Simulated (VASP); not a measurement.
# CePt3 (P1) in VASP: single point with PBE

Aim: the single point of CePt3 with PBE.

Program: VASP 6.6.1. These are calculated values, not measurements. Logs are shortened: lines on timing, memory, paths and dates and some standing lists are left out, and cuts for length are marked.

**1. The cell of the first run**

The typed cell holds 4 atoms: a = 4.377 Å, b = 4.133 Å, c = 4.350 Å, α = 92.13°, β = 88.99°, γ = 89.49°.

**2. Single point, PBE**

The input, POSCAR:

```
CePt3
1.0
    4.3770580000      0.0193230000      0.0387840000
    0.0193230000      4.1326090000     -0.0789260000
    0.0387840000     -0.0789260000      4.3494960000
Ce Pt
1 3
Direct
    0.9864920000      0.0070660000      0.9956570000
    0.0042400000      0.5205330000      0.5009290000
    0.5131370000      0.0002770000      0.4987950000
    0.5067670000      0.4834760000      0.9756110000
```

The input, INCAR.step1:

```
PREC = Accurate
ENCUT = 400
EDIFF = 1E-6
ISMEAR = -1
SIGMA = 0.1
LREAL = False
LASPH = True
NELM = 200
ALGO = Normal
ISIF = 2
LWAVE = False
LCHARG = True
LMAXMIX = 6
GGA = PE
NBANDS = 29
GGA_COMPAT = False
NEDOS = 2001
LORBIT = 11
```

The input, KPOINTS.step1:

```
Automatic mesh
0
Gamma
  4 4 4
  0.5 0.5 0.5
```

The input, INCAR.step2:

```
PREC = Accurate
ENCUT = 400
EDIFF = 1E-6
ISMEAR = -5
SIGMA = 0.1
LREAL = False
LASPH = True
NELM = 200
ALGO = Normal
ISIF = 2
LWAVE = False
LCHARG = False
LMAXMIX = 6
GGA = PE
LORBIT = 11
NBANDS = 29
NEDOS = 1001
ICHARG = 11
GGA_COMPAT = False
```

The input, KPOINTS.step2:

```
Automatic mesh
0
Gamma
  6 6 6
```

Potentials or basis: VASP PAW PBE potentials, release 64 (Ce, Pt).

Run with:

```bash
cat potpaw_PBE.64/Ce/POTCAR potpaw_PBE.64/Pt/POTCAR > POTCAR
cp INCAR.step1 INCAR
cp KPOINTS.step1 KPOINTS
mpirun -np 1 vasp_std > vasp.out
cp INCAR.step2 INCAR
cp KPOINTS.step2 KPOINTS
mpirun -np 1 vasp_std > vasp.out
```

OUTCAR:

```text
PREC = Accurate
   ENCUT = 400
   EDIFF = 1E-6
   ISMEAR = -5
   LREAL = False
   LASPH = True
   NELM = 200
   ISIF = 2
   GGA = PE
   LORBIT = 11
   ICHARG = 11

 ion  position               nearest neighbor table
   1  0.986  0.007  0.996-   4 2.87   2 2.89   3 2.99   2 3.00   3 3.02   4 3.03   4 3.03   2 3.04
                             2 3.08   4 3.13   3 3.13   3 3.21
   2  0.004  0.521  0.501-   1 2.89   3 2.91   4 2.98   3 3.00   1 3.00   1 3.04   4 3.05   3 3.05
                             1 3.08   3 3.08   4 3.14   4 3.18
   3  0.513  0.000  0.499-   4 2.83   2 2.91   1 2.99   2 3.00   1 3.02   4 3.03   2 3.05   4 3.06
                             2 3.08   4 3.08   1 3.13   1 3.21
   4  0.507  0.483  0.976-   3 2.83   1 2.87   2 2.98   1 3.03   1 3.03   3 3.03   2 3.05   3 3.06
                             3 3.08   1 3.13   2 3.14   2 3.18

  LATTYP: Found a triclinic cell.
 ALAT       =     5.8884200269
 B/A-ratio  =     0.7019553219
 C/A-ratio  =     0.7433696058
 COS(alpha) =     0.0089189612
 COS(beta)  =     0.0193323989
 COS(gamma) =     0.6744807925

  Lattice vectors:

 A1 = (  -0.0581070000,  -4.0536830000,  -4.2705700000)
 A2 = (  -0.0193230000,  -4.1326090000,   0.0789260000)
 A3 = (  -4.3770580000,  -0.0193230000,  -0.0387840000)

Analysis of symmetry for initial positions (statically):
=====================================================================
 Subroutine PRICEL returns:
 Original cell was already a primitive cell.

 Routine SETGRP: Setting up the symmetry group for a
 triclinic supercell.

 Subroutine GETGRP returns: Found  1 space group operations
 (whereof  1 operations were pure point group operations)
 out of a pool of  2 trial point group operations.

The static configuration has the point symmetry C_1 .

Analysis of symmetry for dynamics (positions and initial velocities):
=====================================================================
 Subroutine PRICEL returns:
 Original cell was already a primitive cell.

 Routine SETGRP: Setting up the symmetry group for a
 triclinic supercell.

 Subroutine GETGRP returns: Found  1 space group operations
 (whereof  1 operations were pure point group operations)
 out of a pool of  2 trial point group operations.

The dynamic configuration has the point symmetry C_1 .

 Subroutine INISYM returns: Found  1 space group operations
 (whereof  1 operations are pure point group operations),
 and found     1 'primitive' translations

----------------------------------------------------------------------------------------

                                     Primitive cell

[... 110 lines left out ...]
   EFERMI =   0.00;   METHOD = LEGACY
   ISMEAR =    -5;   SIGMA  =   0.10  broadening in eV -4-tet -1-fermi 0-gaus
   EFERMI_NEDOS =   21; number of points for ismear=-14 and -15
   IALGO  =     38    algorithm
   IMIX   =      4    mixing-type and parameters
     AMIX     =   0.40;   BMIX     =  1.00
     AMIX_MAG =   1.60;   BMIX_MAG =  1.00
  volume/ion in A,a.u.               =      19.66       132.67
  Fermi-wavevector in a.u.,A,eV,Ry     =   1.328233  2.509996 24.003435  1.764203
  Thomas-Fermi vector in A             =   2.457486
   LORBIT       =     11    0 simple, 1 ext, 2 COOP (PROOUT), +10 PAW based schemes
   GGA     = PE    functional components
   LHFCALC =     F    Hartree Fock is set to
   AEXX    =    0.0000 exact exchange contribution
   IVDW    =     0    specifies the selected vdW correction
   LEPSILON=     F    determine dielectric tensor
   LRPA    =     F    only Hartree local field effects (RPA)
 non-spin polarized calculation
 Fermi weights with tetrahedron method with Bloechl corrections
  energy-cutoff  :      400.00
  volume of cell :       78.64
 maximum number of plane-waves:      1439
 NGX is ok and might be reduce to    30

 number of electron      42.0000004 magnetization

 Free energy of the ion-electron system (eV)
  ---------------------------------------------------
  ext. energy  EPLUGINS =         0.00000000
  ---------------------------------------------------
  free energy    TOTEN  =       -27.70598022 eV

  energy without entropy =      -27.70598022  energy(sigma->0) =      -27.70598022

 E-fermi :   9.3346     XC(G=0): -12.1546

 val. band max:        9.3851120668   @ k =   0.5000   0.3333   0.5000
 cond. band min:       9.2798094241   @ k =   0.5000  -0.0000   0.5000
 fundamental gap:     -0.1053026427
 Fermi energy:         9.3345834741

 k-point     1 :       0.0000    0.0000    0.0000
  band No.  band energies     occupation
      1     -25.3214      2.00000
      2      -8.1066      2.00000
      3      -8.0886      2.00000
      4      -8.0434      2.00000
      5       1.6034      2.00000
      6       3.6066      2.00000
[... 757 lines left out ...]
     28       9.7682      0.00000
     29      10.4049      0.00000

 [... further k-points ...]

------------------------ aborting loop because EDIFF is reached ----------------------------------------

  FORCE on cell =-STRESS in cart. coord.  units (eV):
  Direction    XX          YY          ZZ          XY          YZ          ZX
  --------------------------------------------------------------------------------------
  -------------------------------------------------------------------------------------
  Total      -11.2231126     -8.4080924    -10.6352083     -0.3383830      1.1331038     -0.1718686
  in kB     -228.6508570   -171.2998508   -216.6733563     -6.8939494     23.0849641     -3.5015148
  external PRESSURE =    -205.5413547 kB  Pullay stress =       0.0000000 kB

 VOLUME and BASIS-vectors are now :
 -----------------------------------------------------------------------------
  energy-cutoff  :      400.00
  volume of cell :       78.64
      direct lattice vectors                 reciprocal lattice vectors
     4.377058000  0.019323000  0.038784000     0.228487080 -0.001107641 -0.002057495
     0.019323000  4.132609000 -0.078926000    -0.001107641  0.242067147  0.004402430
     0.038784000 -0.078926000  4.349496000    -0.002057495  0.004402430  0.230009929

 POSITION                                       TOTAL-FORCE (eV/Angst)
 -----------------------------------------------------------------------------------
      4.35668     -0.03032      4.36831         0.516856     -0.117344      0.074563
      0.04805      2.11170      2.13787         0.122400     -0.370696     -0.172425
      2.26538     -0.02831      2.18939        -0.353182     -0.073431     -0.300052
      2.26533      1.93081      4.22491        -0.286074      0.561470      0.397914
 -----------------------------------------------------------------------------------
    total drift:                               -0.034217      0.004775     -0.017533

  FREE ENERGIE OF THE ION-ELECTRON SYSTEM (eV)
  ---------------------------------------------------
  free  energy   TOTEN  =       -27.7059802172 eV

  energy  without entropy=      -27.7059802172  energy(sigma->0) =      -27.70598022

 total charge

# of ion       s       p       d       f       tot
--------------------------------------------------
    1        2.050   5.711   0.929   0.848   9.538
    2        0.656   0.390   8.094   0.000   9.140
    3        0.640   0.402   8.079   0.000   9.122
    4        0.656   0.395   8.092   0.000   9.144
--------------------------------------------------
tot          4.003   6.898  25.194   0.848  36.943
```

OUTCAR.step1:

```text
PREC = Accurate
   ENCUT = 400
   EDIFF = 1E-6
   ISMEAR = -1
   LREAL = False
   LASPH = True
   NELM = 200
   ISIF = 2
   GGA = PE
   LORBIT = 11

[... 1007 lines left out ...]
  FREE ENERGIE OF THE ION-ELECTRON SYSTEM (eV)
  ---------------------------------------------------
  free  energy   TOTEN  =       -27.8132159221 eV

  energy  without entropy=      -27.6358283001  energy(sigma->0) =      -27.72452211

 total charge

# of ion       s       p       d       f       tot
--------------------------------------------------
    1        2.047   5.704   0.914   1.005   9.671
    2        0.653   0.373   8.089   0.000   9.115
    3        0.639   0.386   8.068   0.000   9.092
    4        0.654   0.377   8.089   0.000   9.120
--------------------------------------------------
tot          3.993   6.840  25.160   1.005  36.998
```

OSZICAR.step1:

```text
N       E                     dE             d eps       ncg     rms          rms(c)
DAV:   1     0.283897144229E+03    0.28390E+03   -0.16144E+04  1864   0.142E+03
DAV:   2     0.924952377709E+01   -0.27465E+03   -0.25403E+03  2204   0.300E+02
DAV:   3    -0.281912642555E+02   -0.37441E+02   -0.33958E+02  2535   0.101E+02
DAV:   4    -0.300607721117E+02   -0.18695E+01   -0.18044E+01  2946   0.227E+01
[... 22 lines left out ...]
DAV:  27    -0.278132431520E+02    0.87810E-04   -0.89683E-05  2848   0.888E-02    0.414E-02
DAV:  28    -0.278132250320E+02    0.18120E-04   -0.20464E-05  3099   0.364E-02    0.228E-02
DAV:  29    -0.278132172275E+02    0.78045E-05   -0.12180E-05  2538   0.297E-02    0.857E-03
DAV:  30    -0.278132162016E+02    0.10259E-05   -0.16506E-06  1894   0.108E-02    0.370E-03
DAV:  31    -0.278132159221E+02    0.27946E-06   -0.90189E-07  1178   0.739E-03
   1 F= -.27813216E+02 E0= -.27724522E+02  d E =-.177388E+00
```

Wall time 4.3 min (1 thread of Intel Xeon 8481C, shared host); peak memory 0.29 GiB.

What came out:

- Valence electrons inside the program's atomic spheres: Ce 9.54; Pt 9.14, 9.12 (each value once)

Levels at points of the mesh, in eV from the Fermi level:
```
           k point  band 18  band 19  band 20  band 21  band 22  band 23  band 24  band 25
(0.00, 0.00, 0.00)    -0.85    -0.49    -0.43    -0.02    -0.01     0.02     0.04     0.06
(0.50, 0.00, 0.00)    -2.45    -2.14    -1.43    -0.46     0.23     0.24     0.28     0.33
(0.00, 0.50, 0.00)    -2.47    -2.10    -1.78    -0.84     0.25     0.26     0.28     0.31
(0.50, 0.50, 0.00)    -2.46    -2.38    -1.86    -1.44     0.14     0.16     0.25     0.27
(0.00, 0.00, 0.50)    -2.33    -2.29    -1.47    -0.49     0.22     0.24     0.29     0.33
(0.50, 0.00, 0.50)    -2.67    -2.48    -2.08    -1.49    -0.05     0.06     0.32     0.32
(0.00, 0.50, 0.50)    -2.45    -2.27    -1.85    -1.41     0.08     0.19     0.25     0.26
(0.50, 0.50, 0.50)    -1.03    -0.97    -0.74     0.04     0.05     0.05     0.13     0.15
```

Caveat: the k points lie up to 0.38 Å⁻¹ apart; spin-orbit coupling is left out, which moves the levels of the heavy elements; semilocal functionals describe open f shells poorly, which spoils levels, moments and volumes. Spin polarisation is off, so any magnetic state and its effect on volume and gap are missing.
